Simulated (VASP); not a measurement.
Level of theory: optB86b-vdW, VASP's PBE PAW potentials (set 64) (plane waves; VASP).

VASP ran on this input.

### POSCAR
```
ZrN
1
    0.0000000000     2.3117817287     2.3117817287
    2.3117817287     0.0000000000     2.3117817287
    2.3117817287     2.3117817287     0.0000000000
Zr N
1 1
Direct
  0.0000000000   0.0000000000   0.0000000000
  0.5000000000   0.5000000000   0.5000000000
```

**INCAR**
```
ENCUT  =  520
LUSE_VDW  =  T
EDIFF  =  1E-7   # SCF stop (eV)
LWAVE  =  F
LCHARG  =  F
ISIF  =  2   # forces and stress, cell fixed
NELM  =  100   # most electronic steps
GGA  =  MK
PREC  =  Accurate
ALGO  =  Normal   # blocked Davidson
LASPH  =  T
ISMEAR  =  1
PARAM1  =  0.1234
LREAL  =  F
SYSTEM  =  ZrN
SIGMA  =  0.1   # width (eV)
PARAM2  =  1.0
AGGAC  =  0.0
LMAXMIX  =  4   # l cut-off of mixed one-centre charges
```

### KPOINTS
```
Automatic mesh
0
Gamma
14 14 14
0 0 0
```

POTCAR, in this order: Zr_sv N (PBE.64 set). Program: vasp_std.

The run wrote:

### OSZICAR
```
       N       E                     dE             d eps       ncg     rms          rms(c)
DAV:   1     0.133721097892E+03    0.13372E+03   -0.95764E+03  2496   0.141E+03
DAV:   2    -0.132559393446E+02   -0.14698E+03   -0.13955E+03  2972   0.369E+02
DAV:   3    -0.200389737242E+02   -0.67830E+01   -0.66659E+01  3424   0.764E+01
DAV:   4    -0.203254676315E+02   -0.28649E+00   -0.28611E+00  3508   0.142E+01
DAV:   5    -0.203300131284E+02   -0.45455E-02   -0.45435E-02  3292   0.170E+00    0.211E+01
DAV:   6    -0.169367344251E+02    0.33933E+01   -0.18182E+01  3100   0.334E+01    0.883E+00
DAV:   7    -0.168539997848E+02    0.82735E-01   -0.12706E+00  3216   0.886E+00    0.606E+00
DAV:   8    -0.168365150864E+02    0.17485E-01   -0.24010E-01  2916   0.441E+00    0.106E+00
DAV:   9    -0.168296175068E+02    0.68976E-02   -0.61740E-02  3292   0.161E+00    0.449E-01
DAV:  10    -0.168292715183E+02    0.34599E-03   -0.45049E-03  2872   0.758E-01    0.225E-01
DAV:  11    -0.168292465498E+02    0.24968E-04   -0.37535E-04  2864   0.222E-01    0.384E-02
DAV:  12    -0.168292438914E+02    0.26584E-05   -0.86913E-06  3528   0.290E-02    0.561E-03
DAV:  13    -0.168292438827E+02    0.87346E-08   -0.78344E-07  3016   0.821E-03
   1 F= -.16829244E+02 E0= -.16828883E+02  d E =-.108341E-02
```

OUTCAR:
```
------------------------ aborting loop because EDIFF is reached ----------------------------------------
  FORCE on cell =-STRESS in cart. coord.  units (eV):
  Direction    XX          YY          ZZ          XY          YZ          ZX
  --------------------------------------------------------------------------------------
  Total       -1.0956937     -1.0956937     -1.0956937      0.0000000     -0.0000000      0.0000000
  in kB      -71.0443074    -71.0443074    -71.0443074      0.0000000     -0.0000000      0.0000000
  external PRESSURE =     -71.0443074 kB  Pullay stress =       0.0000000 kB
  volume of cell :       24.71
      direct lattice vectors                 reciprocal lattice vectors
     0.000000000  2.311781729  2.311781729    -0.216283395  0.216283395  0.216283395
     2.311781729  0.000000000  2.311781729     0.216283395 -0.216283395  0.216283395
     2.311781729  2.311781729  0.000000000     0.216283395  0.216283395 -0.216283395
  FREE ENERGIE OF THE ION-ELECTRON SYSTEM (eV)
  ---------------------------------------------------
  free  energy   TOTEN  =       -16.8292438827 eV

  energy  without entropy=      -16.8281604729  energy(sigma->0) =      -16.82888275
```
(Selected blocks of OUTCAR.)

OUTCAR:
```
 val. band max:       11.5790324814   @ k =   0.5000   0.2143   0.0000

 cond. band min:      11.5839665449   @ k =   0.0714   0.0714   0.0000


 Fermi energy:        11.5814421470

 k-point     1 :       0.0000    0.0000    0.0000
  band No.  band energies     occupation
      1     -38.0722      2.00000
      2     -15.7365      2.00000
      3     -15.7365      2.00000
      4     -15.7365      2.00000
      5      -4.5336      2.00000
      6       8.9515      2.00000
      7       8.9515      2.00000
      8       8.9515      2.00000
      9      11.1670      2.00000
     10      11.1670      2.00000
     11      11.1670      2.00000
     12      13.1049     -0.00000

 k-point     2 :       0.0714    0.0000    0.0000
  band No.  band energies     occupation
      1     -38.0661      2.00000
      2     -15.7944      2.00000
      3     -15.7409      2.00000
      4     -15.7409      2.00000
      5      -4.4360      2.00000
      6       8.5182      2.00000
      7       8.6619      2.00000
      8       8.6619      2.00000
      9      11.3185      2.00128
     10      11.3185      2.00128
     11      11.3186      2.00128
     12      13.4709     -0.00000

 k-point     3 :       0.1429    0.0000    0.0000
  band No.  band energies     occupation
      1     -38.0487      2.00000
      2     -15.9529      2.00000
      3     -15.7532      2.00000
      4     -15.7532      2.00000
      5      -4.1621      2.00000
      6       7.5848      2.00000
      7       8.0403      2.00000
      8       8.0403      2.00000
      9      11.5933      0.80046
     10      11.7028     -0.07088
     11      11.7028     -0.07088
     12      14.3742      0.00000

 k-point     4 :       0.2143    0.0000    0.0000
  band No.  band energies     occupation
      1     -38.0236      2.00000
      2     -16.1729      2.00000
      3     -15.7709      2.00000
      4     -15.7709      2.00000
      5      -3.7628      2.00000
      6       6.5436      2.00000
...
```

The compound is ZrN in the rock salt structure. This cell is one point of a volume scan, at 1.03 of the reference volume. The electron count is odd and the run is not spin-polarised, which forces a metal.
